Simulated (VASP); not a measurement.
## LuNb4: single point with PBE

Crystal: LuNb4.

```
Lu Nb
1.0
    -2.78391    2.78391    2.78391
     2.78391   -2.78391    2.78391
     2.78391    2.78391   -2.78391
Lu Nb
1 4
Cartesian
  0.0000 0.0000 0.0000
  1.3920 1.3920 -1.3920
  1.3920 -1.3920 1.3920
  -1.3920 1.3920 1.3920
  1.3920 1.3920 1.3920
```

The cell was built by a generator and needn't be a form met in nature.

The cell isn't the ideal one: species swapped into the MnGa4 type (Im-3m, No. 229).

* Program: VASP 6.6.1
* Task: single point
* Functional: PBE
* Potentials or basis: VASP PAW PBE potentials, release 64 (Lu, Nb_sv)
* Cutoff: 520 eV
* k mesh: 4 × 4 × 4
* Occupations: gaussian, width 0.1 eV
* Spin: no spin polarisation

```yaml
Pressure: 45.6 GPa
Band_gap_on_the_k_mesh: none (metal or under the smearing width)
```

Levels at points of the mesh, in eV from the Fermi level:
| k point | band 36 | band 37 | band 38 | band 39 | band 40 | band 41 |
| --- | --- | --- | --- | --- | --- | --- |
| (0.00, 0.00, 0.00) | -3.14 | 0.22 | 0.22 | 0.22 | 2.15 | 2.15 |
| (0.50, 0.00, 0.00) | -0.32 | -0.32 | -0.09 | 0.00 | 0.07 | 0.63 |
| (0.50, 0.50, 0.50) | -1.54 | -0.93 | -0.93 | 1.47 | 1.58 | 1.58 |

Wall time 32 s on 1 thread of Intel(R) Xeon(R) 6975P-C (Granite Rapids) (shared host), peak memory 0.21 GiB.

Caveat: the k mesh is coarse (spacing up to 0.40 Å⁻¹), so the values aren't converged; the pressure on the cell as given is tens of GPa. Spin-orbit coupling is left out, which matters for the levels of Lu.
